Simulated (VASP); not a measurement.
OSZICAR of a VASP run on Si3N4 (space group P6_3/m):

### OSZICAR
```
...
DAV:   4    -0.116963879950E+03    0.37273E-03   -0.15402E-03  5184   0.208E-01    0.669E-02
DAV:   5    -0.116963873183E+03    0.67672E-05   -0.10954E-04  5184   0.578E-02    0.260E-02
DAV:   6    -0.116963872429E+03    0.75411E-06   -0.97248E-06  5184   0.189E-02
   6 F= -.11696387E+03 E0= -.11696367E+03  d E =-.324024E-01
       N       E                     dE             d eps       ncg     rms          rms(c)
DAV:   1    -0.116973558447E+03   -0.96853E-02   -0.10276E+00  4512   0.551E+00    0.457E-01
DAV:   2    -0.116971744266E+03    0.18142E-02   -0.25172E-02  5184   0.846E-01    0.214E-01
DAV:   3    -0.116970421195E+03    0.13231E-02   -0.30368E-03  5176   0.317E-01    0.910E-02
DAV:   4    -0.116970253037E+03    0.16816E-03   -0.69550E-04  5184   0.139E-01    0.445E-02
DAV:   5    -0.116970250001E+03    0.30357E-05   -0.50576E-05  5184   0.392E-02    0.175E-02
DAV:   6    -0.116970249666E+03    0.33552E-06   -0.42973E-06  5016   0.127E-02
   7 F= -.11697025E+03 E0= -.11697004E+03  d E =-.387796E-01
       N       E                     dE             d eps       ncg     rms          rms(c)
DAV:   1    -0.116986254782E+03   -0.16005E-01   -0.34237E-01  4320   0.317E+00    0.158E-01
DAV:   2    -0.116986790033E+03   -0.53525E-03   -0.59296E-03  5208   0.380E-01    0.106E-01
DAV:   3    -0.116986802691E+03   -0.12658E-04   -0.19725E-04  5184   0.790E-02    0.484E-02
DAV:   4    -0.116986811370E+03   -0.86786E-05   -0.32425E-05  5184   0.328E-02    0.119E-02
DAV:   5    -0.116986812231E+03   -0.86077E-06   -0.34908E-06  4392   0.106E-02
   8 F= -.11698681E+03 E0= -.11698660E+03  d E =-.165626E-01
       N       E                     dE             d eps       ncg     rms          rms(c)
DAV:   1    -0.116995798387E+03   -0.89870E-02   -0.89891E-01  4320   0.514E+00    0.254E-01
DAV:   2    -0.116997240448E+03   -0.14421E-02   -0.15796E-02  5208   0.620E-01    0.169E-01
DAV:   3    -0.116997280253E+03   -0.39805E-04   -0.49757E-04  5168   0.125E-01    0.794E-02
DAV:   4    -0.116997306007E+03   -0.25753E-04   -0.85007E-05  5184   0.534E-02    0.185E-02
DAV:   5    -0.116997308332E+03   -0.23257E-05   -0.88259E-06  5184   0.163E-02    0.703E-03
DAV:   6    -0.116997308407E+03   -0.74386E-07   -0.76819E-07  3456   0.544E-03
   9 F= -.11699731E+03 E0= -.11699710E+03  d E =-.270587E-01
       N       E                     dE             d eps       ncg     rms          rms(c)
DAV:   1    -0.117011754460E+03   -0.14446E-01   -0.94804E-01  4336   0.531E+00    0.262E-01
DAV:   2    -0.117012866117E+03   -0.11117E-02   -0.15700E-02  5192   0.613E-01    0.126E-01
DAV:   3    -0.117012664619E+03    0.20150E-03   -0.37295E-04  5216   0.110E-01    0.688E-02
DAV:   4    -0.117012616022E+03    0.48598E-04   -0.28155E-04  5184   0.937E-02    0.168E-02
DAV:   5    -0.117012618218E+03   -0.21963E-05   -0.49081E-05  5176   0.383E-02    0.119E-02
DAV:   6    -0.117012618281E+03   -0.63088E-07   -0.20770E-06  3888   0.771E-03
  10 F= -.11701262E+03 E0= -.11701242E+03  d E =-.153099E-01
       N       E                     dE             d eps       ncg     rms          rms(c)
DAV:   1    -0.117028999208E+03   -0.16381E-01   -0.85377E+00  4320   0.159E+01    0.788E-01
DAV:   2    -0.117039230651E+03   -0.10231E-01   -0.14441E-01  5192   0.186E+00    0.378E-01
DAV:   3    -0.117037449470E+03    0.17812E-02   -0.33656E-03  5192   0.328E-01    0.209E-01
DAV:   4    -0.117037003046E+03    0.44642E-03   -0.25348E-03  5184   0.283E-01    0.520E-02
DAV:   5    -0.117037024594E+03   -0.21548E-04   -0.45067E-04  5176   0.116E-01    0.360E-02
DAV:   6    -0.117037025423E+03   -0.82924E-06   -0.18522E-05  5184   0.222E-02    0.166E-02
DAV:   7    -0.117037024401E+03    0.10220E-05   -0.47772E-06  4928   0.146E-02    0.751E-03
DAV:   8    -0.117037024806E+03   -0.40475E-06   -0.18820E-06  3888   0.704E-03
  11 F= -.11703702E+03 E0= -.11703684E+03  d E =-.397164E-01
       N       E                     dE             d eps       ncg     rms          rms(c)
DAV:   1    -0.117037593017E+03   -0.56862E-03   -0.58593E-01  4320   0.417E+00    0.207E-01
DAV:   2    -0.117038283747E+03   -0.69073E-03   -0.96863E-03  5192   0.482E-01    0.984E-02
DAV:   3    -0.117038160580E+03    0.12317E-03   -0.23285E-04  5208   0.864E-02    0.534E-02
DAV:   4    -0.117038131208E+03    0.29372E-04   -0.16876E-04  5184   0.725E-02    0.134E-02
DAV:   5    -0.117038132523E+03   -0.13156E-05   -0.29225E-05  5176   0.298E-02    0.927E-03
DAV:   6    -0.117038132602E+03   -0.78629E-07   -0.12694E-06  3640   0.601E-03
  12 F= -.11703813E+03 E0= -.11703795E+03  d E =-.408242E-01
       N       E                     dE             d eps       ncg     rms          rms(c)
DAV:   1    -0.117050642617E+03   -0.12510E-01   -0.21386E+00  4320   0.803E+00    0.462E-01
DAV:   2    -0.117052462290E+03   -0.18197E-02   -0.33448E-02  5200   0.925E-01    0.254E-01
DAV:   3    -0.117051676094E+03    0.78620E-03   -0.22069E-03  5144   0.289E-01    0.130E-01
DAV:   4    -0.117051507577E+03    0.16852E-03   -0.58494E-04  5176   0.129E-01    0.495E-02
DAV:   5    -0.117051494405E+03    0.13172E-04   -0.64984E-05  5352   0.435E-02    0.237E-02
DAV:   6    -0.117051492891E+03    0.15138E-05   -0.13718E-05  5176   0.205E-02    0.853E-03
DAV:   7    -0.117051493227E+03   -0.33554E-06   -0.19484E-06  3872   0.750E-03
  13 F= -.11705149E+03 E0= -.11705131E+03  d E =-.133606E-01
       N       E                     dE             d eps       ncg     rms          rms(c)
DAV:   1    -0.117053206328E+03   -0.17134E-02   -0.67359E-01  4336   0.451E+00    0.257E-01
DAV:   2    -0.117053764882E+03   -0.55855E-03   -0.10460E-02  5208   0.518E-01    0.143E-01
DAV:   3    -0.117053514485E+03    0.25040E-03   -0.70706E-04  5136   0.163E-01    0.722E-02
DAV:   4    -0.117053461358E+03    0.53127E-04   -0.18110E-04  5176   0.715E-02    0.279E-02
DAV:   5    -0.117053457013E+03    0.43455E-05   -0.21163E-05  5352   0.246E-02    0.133E-02
DAV:   6    -0.117053456515E+03    0.49802E-06   -0.41586E-06  4944   0.113E-02
  14 F= -.11705346E+03 E0= -.11705327E+03  d E =-.153239E-01
       N       E                     dE             d eps       ncg     rms          rms(c)
DAV:   1    -0.117053452500E+03    0.45130E-05   -0.20811E-03  4520   0.250E-01    0.146E-02
DAV:   2    -0.117053453773E+03   -0.12730E-05   -0.30186E-05  5208   0.279E-02    0.802E-03
DAV:   3    -0.117053452973E+03    0.80016E-06   -0.23938E-06  4120   0.961E-03
  15 F= -.11705345E+03 E0= -.11705327E+03  d E =-.153204E-01
       N       E                     dE             d eps       ncg     rms          rms(c)
DAV:   1    -0.117053653149E+03   -0.19938E-03   -0.96247E-03  4512   0.523E-01    0.279E-02
DAV:   2    -0.117053655669E+03   -0.25199E-05   -0.17144E-04  5200   0.631E-02    0.152E-02
DAV:   3    -0.117053649594E+03    0.60751E-05   -0.14510E-05  5040   0.244E-02    0.595E-03
DAV:   4    -0.117053649497E+03    0.96885E-07   -0.44487E-06  4344   0.110E-02
  16 F= -.11705365E+03 E0= -.11705346E+03  d E =-.196524E-03
       N       E                     dE             d eps       ncg     rms          rms(c)
DAV:   1    -0.117053673163E+03   -0.23570E-04   -0.20957E-03  4608   0.244E-01    0.136E-02
DAV:   2    -0.117053673648E+03   -0.48433E-06   -0.35530E-05  5200   0.287E-02    0.705E-03
DAV:   3    -0.117053672397E+03    0.12503E-05   -0.32091E-06  4512   0.115E-02    0.270E-03
DAV:   4    -0.117053672410E+03   -0.12862E-07   -0.91796E-07  3352   0.509E-03
  17 F= -.11705367E+03 E0= -.11705349E+03  d E =-.219437E-03
       N       E                     dE             d eps       ncg     rms          rms(c)
DAV:   1    -0.117053830150E+03   -0.15775E-03   -0.14022E-02  4536   0.626E-01    0.298E-02
DAV:   2    -0.117053829841E+03    0.30958E-06   -0.19674E-04  5176   0.656E-02    0.146E-02
DAV:   3    -0.117053822716E+03    0.71250E-05   -0.17098E-05  5096   0.228E-02    0.593E-03
DAV:   4    -0.117053822429E+03    0.28725E-06   -0.48825E-06  5120   0.115E-02
  18 F= -.11705382E+03 E0= -.11705364E+03  d E =-.150018E-03
       N       E                     dE             d eps       ncg     rms          rms(c)
DAV:   1    -0.117053884182E+03   -0.61466E-04   -0.13950E-02  4552   0.624E-01    0.304E-02
DAV:   2    -0.117053883273E+03    0.90912E-06   -0.19207E-04  5176   0.649E-02    0.146E-02
DAV:   3    -0.117053876075E+03    0.71981E-05   -0.17745E-05  5136   0.231E-02    0.577E-03
DAV:   4    -0.117053875849E+03    0.22587E-06   -0.48054E-06  5112   0.114E-02
  19 F= -.11705388E+03 E0= -.11705369E+03  d E =-.203438E-03
       N       E                     dE             d eps       ncg     rms          rms(c)
DAV:   1    -0.117053941382E+03   -0.65307E-04   -0.70744E-03  4400   0.436E-01    0.227E-02
DAV:   2    -0.117053950926E+03   -0.95441E-05   -0.12735E-04  5184   0.559E-02    0.120E-02
DAV:   3    -0.117053948878E+03    0.20479E-05   -0.49424E-06  4632   0.157E-02    0.640E-03
DAV:   4    -0.117053948941E+03   -0.63241E-07   -0.58662E-06  5176   0.140E-02
  20 F= -.11705395E+03 E0= -.11705376E+03  d E =-.730927E-04
       N       E                     dE             d eps       ncg     rms          rms(c)
DAV:   1    -0.117053958404E+03   -0.95258E-05   -0.19095E-03  4448   0.226E-01    0.130E-02
DAV:   2    -0.117053961238E+03   -0.28339E-05   -0.36840E-05  5184   0.301E-02    0.686E-03
DAV:   3    -0.117053960683E+03    0.55534E-06   -0.13172E-06  3424   0.855E-03
  21 F= -.11705396E+03 E0= -.11705377E+03  d E =-.848339E-04
```

Question: Which electronic solver shows in the log?

Answer: It is blocked Davidson (ALGO = Normal, or the opening steps of other solvers). The INCAR had ALGO = Normal.

Question: Can the final energy be trusted as converged?

Answer: Only within its own settings. The electronic and ionic loops met their thresholds, but a cut-off of 240 eV is too low for nitrogen with these potentials, so the energy isn't converged with the basis. It stopped with EDIFF = 1E-6, NELM = 100, NSW = 50 and EDIFFG = -0.01 after 21 ionic steps (PBE GGA, plane waves, VASP's PBE PAW potentials (set 64)). At this cut-off the stress carries a Pulay error, which pulls relaxed volumes low.  Energy and stress use the plane-wave basis of the starting cell.

The structure comes from a computed database's Si3N4 entry; how it stands against other phases isn't given here. This run relaxes it. Symmetry was kept, so distortions that lower it aren't found. The run is one of a series of settings (EDIFFG = -0.01, ENCUT = 240, IBRION = 2, ISIF = 3, ISMEAR = -1, NSW = 50, SIGMA = 0.272, KPOINTS 6×6×6 Γ-centred mesh shifted by (0.5, 0.5, 0.5) against the base run), some of them coarse on purpose.
